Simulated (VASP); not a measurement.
Method: PW91 GGA, VASP's PBE PAW potentials (set 64) (plane waves; VASP).

A VASP calculation is set up with these files.

### POSCAR
```
Cr
1.0
  2.7956555750   0.0000000000   0.0000000000
  0.0000000000   2.7956555750   0.0000000000
  0.0000000000   0.0000000000   2.7956555750
Cr
2
Cart
  0.0000000000   0.0000000000   0.0000000000
  1.3978277875   1.3978277875   1.3978277875
```

### KPOINTS
```
Automatic mesh
0
Gamma
13 13 13
0 0 0
```

**INCAR**
```
SYSTEM = Cr
PREC = Accurate; ENCUT = 520; LREAL = .FALSE.
LASPH = .TRUE.
EDIFF = 1E-7; NELM = 100; ALGO = Normal
LMAXMIX = 4
ISMEAR = 1; SIGMA = 0.1
GGA = 91
MAGMOM = 0.7 -0.7
ISPIN = 2
ISIF = 2
LWAVE = .FALSE.; LCHARG = .FALSE.; LORBIT = 10
```

POTCAR, in this order: Cr_pv (PBE.64 set). Program: vasp_std.

What does the run give for the energy per atom (σ→0), cell moment, pressure, band gap (on the k-mesh)?

| Property | Result |
|---|---|
| energy per atom (σ→0) | -9.449 eV/atom |
| cell moment | 0.00 μB |
| band gap (on the k-mesh) | none (metal, semimetal or under 0.01 eV) |
| pressure | 15.82 GPa |

File OSZICAR:
```
...
DAV:  16    -0.188973989002E+02   -0.18787E-04   -0.24113E-04  5432   0.171E-01    0.234E-02
DAV:  17    -0.188973994701E+02   -0.56990E-06   -0.69048E-06  7816   0.242E-02    0.188E-02
DAV:  18    -0.188973857087E+02    0.13761E-04   -0.34051E-04  6376   0.129E-01    0.570E-02
DAV:  19    -0.188973932440E+02   -0.75354E-05   -0.53069E-05  6192   0.612E-02    0.272E-02
DAV:  20    -0.188973951942E+02   -0.19502E-05   -0.35253E-05  6736   0.407E-02    0.941E-03
DAV:  21    -0.188973955528E+02   -0.35858E-06   -0.48781E-06  6544   0.169E-02    0.395E-03
DAV:  22    -0.188973955796E+02   -0.26814E-07   -0.21488E-07  2912   0.435E-03
   1 F= -.18897396E+02 E0= -.18897429E+02  d E =0.990200E-04  mag=    -0.0000
```

The crystal is bcc Cr, started in antiferromagnetic order. The site moments fell to about zero (0.001 μB) in the run, so these results are for a non-magnetic state. This cell is one point of a volume scan, at 0.94 of the reference volume.
